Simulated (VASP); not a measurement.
Computed with PBE GGA, VASP's PBE PAW potentials (set 64) (plane waves; VASP).

Input for VASP

### KPOINTS
```
Automatic mesh
0
Gamma
7 7 7
0 0 0
```

**INCAR**
```
# general
SYSTEM   =  SbP
PREC     =  Accurate
ENCUT    =  300
LREAL    =  .FALSE.
LASPH    =  .TRUE.

# electronic loop
EDIFF    =  1E-6
NELM     =  100
ALGO     =  Normal
LMAXMIX  =  4

# smearing
ISMEAR   =  0
SIGMA    =  0.272

# functional
GGA      =  PE

# ions
ISIF     =  2

# output
LWAVE    =  .FALSE.
LCHARG   =  .FALSE.
```

**POSCAR**
```
SbP
1
    1.9338960000     1.1165350000     3.3098540000
   -1.9338960000     1.1165350000     3.3098540000
    0.0000000000    -2.2330710000     3.3098540000
Sb P
1 1
Direct
  0.7624000000   0.7624000000   0.7624000000
  0.2376000000   0.2376000000   0.2376000000
```

POTCAR, in this order: Sb P (PBE.64 set). Program: vasp_std.

Unless said otherwise, spin-orbit coupling is left out, though it shifts the bands of the heavy elements here.

Task: What does the run give for the energy per atom (σ→0), pressure, largest force, band gap (on the k-mesh)?

Result: 
```yaml
energy per atom (σ→0): -4.647 eV/atom
band gap (on the k-mesh): none (metal, semimetal or under 0.01 eV)
pressure: 5.74 GPa
largest_force: 0.057 eV/Å
```

**OSZICAR**
```
...
DAV:   6    -0.930470061224E+01    0.15962E+00   -0.61181E-01   826   0.358E+00    0.290E+00
DAV:   7    -0.930301576806E+01    0.16848E-02   -0.81447E-02   940   0.167E+00    0.126E+00
DAV:   8    -0.930243920787E+01    0.57656E-03   -0.78560E-03   843   0.534E-01    0.213E-01
DAV:   9    -0.930243039725E+01    0.88106E-05   -0.10639E-03   899   0.215E-01    0.594E-02
DAV:  10    -0.930245095623E+01   -0.20559E-04   -0.65101E-05   937   0.627E-02    0.221E-02
DAV:  11    -0.930245961084E+01   -0.86546E-05   -0.23992E-05   834   0.322E-02    0.665E-03
DAV:  12    -0.930245947477E+01    0.13607E-06   -0.15100E-06   513   0.931E-03
   1 F= -.93024595E+01 E0= -.92945522E+01  d E =-.158145E-01
```

The structure was generated: SbP was put into an ordered model structure, which need not be its known phase. The cell was not relaxed at this level.
